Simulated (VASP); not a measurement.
Level of theory: PBE GGA, VASP's PBE PAW potentials (set 64) (plane waves; VASP 6.6.1).

A VASP calculation is set up with these files.

**KPOINTS**
```
Automatic mesh
0
Gamma
7 7 7
0 0 0
```

INCAR:
```
! general
SYSTEM  = HgS
PREC    = Accurate
ENCUT   = 400
LREAL   = F
LASPH   = T

! electronic loop
EDIFF   = 1E-6
NELM    = 100
ALGO    = Normal
LMAXMIX = 6

! smearing
ISMEAR  = 0
SIGMA   = 0.05

! functional
GGA     = PE

! ions
ISIF    = 2

! output
LWAVE   = F
LCHARG  = F
```

File POSCAR:
```
HgS
1
    0.0000000000     2.9835000000     2.9835000000
    2.9835000000     0.0000000000     2.9835000000
    2.9835000000     2.9835000000     0.0000000000
Hg S
1 1
Direct
  0.0000000000   0.0000000000   0.0000000000
  0.2500000000   0.2500000000   0.2500000000
```

POTCAR, in this order: Hg S (PBE.64 set). Program: vasp_std.

Output

OSZICAR:
```
       N       E                     dE             d eps       ncg     rms          rms(c)
DAV:   1     0.997767804506E+02    0.99777E+02   -0.75196E+03   520   0.997E+02
DAV:   2    -0.773645866695E+00   -0.10055E+03   -0.96489E+02   595   0.264E+02
DAV:   3    -0.496771758651E+01   -0.41941E+01   -0.41762E+01   615   0.557E+01
DAV:   4    -0.499959826604E+01   -0.31881E-01   -0.31875E-01   600   0.501E+00
DAV:   5    -0.500007749578E+01   -0.47923E-03   -0.47923E-03   615   0.604E-01    0.963E+00
DAV:   6    -0.455873775079E+01    0.44134E+00   -0.94170E-01   770   0.149E+01    0.742E+00
DAV:   7    -0.455308087689E+01    0.56569E-02   -0.17824E-01   535   0.346E+00    0.351E+00
DAV:   8    -0.455127507798E+01    0.18058E-02   -0.19828E-02   575   0.206E+00    0.282E-01
DAV:   9    -0.455088337390E+01    0.39170E-03   -0.31949E-03   595   0.946E-01    0.959E-02
DAV:  10    -0.455090984936E+01   -0.26475E-04   -0.28343E-04   555   0.214E-01    0.728E-02
DAV:  11    -0.455091414546E+01   -0.42961E-05   -0.22643E-05   590   0.388E-02    0.778E-02
DAV:  12    -0.455091471726E+01   -0.57180E-06   -0.33063E-07   345   0.481E-03
   1 F= -.45509147E+01 E0= -.45508023E+01  d E =-.224873E-03
```

**OUTCAR**
```
------------------------ aborting loop because EDIFF is reached ----------------------------------------
  FORCE on cell =-STRESS in cart. coord.  units (eV):
  Direction    XX          YY          ZZ          XY          YZ          ZX
  --------------------------------------------------------------------------------------
  Total        0.3306108      0.3306108      0.3306108      0.0000000     -0.0000000      0.0000000
  in kB        9.9728559      9.9728559      9.9728559      0.0000000     -0.0000000      0.0000000
  external PRESSURE =       9.9728559 kB  Pullay stress =       0.0000000 kB
  volume of cell :       53.11
      direct lattice vectors                 reciprocal lattice vectors
     0.000000000  2.983500000  2.983500000    -0.167588403  0.167588403  0.167588403
     2.983500000  0.000000000  2.983500000     0.167588403 -0.167588403  0.167588403
     2.983500000  2.983500000  0.000000000     0.167588403  0.167588403 -0.167588403
  FREE ENERGIE OF THE ION-ELECTRON SYSTEM (eV)
  ---------------------------------------------------
  free  energy   TOTEN  =        -4.5509147173 eV

  energy  without entropy=       -4.5506898443  energy(sigma->0) =       -4.55080228
```
(Selected blocks of OUTCAR.)

The compound is HgS in the zinc blende structure, metacinnabar; cinnabar is the stable form. The cell was not relaxed at this level.
